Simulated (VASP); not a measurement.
Calculation: PBEsol GGA, VASP's PBE PAW potentials (set 64) (plane waves; VASP). For the first row: Run with 400 eV cut-off, 7×7×2 Γ-centred mesh, tetrahedra with Blöchl corrections, potentials In_d Se.

| system | energy (eV/atom) |
|---|---|
| InSe (relaxed from the beta-GaS structure, space group P6_3/mmc) | -3.8987 |
| In (bct) | -2.9843 |
| Se (trig) | -3.8532 |

The references are the elements' solids at the same level; no temperature or zero-point terms are added.  Without a dispersion term in the relaxation, distances and binding between the weakly bound layers, chains or molecules are unreliable, and so is what depends on them.

### Question
What is the formation energy per atom of InSe?

### Answer
The references average (4×(-2.9843) + 4×(-3.8532))/8 = -3.4188 eV, so the formation energy is -3.8987 − (-3.4188) = -0.480 eV/atom.
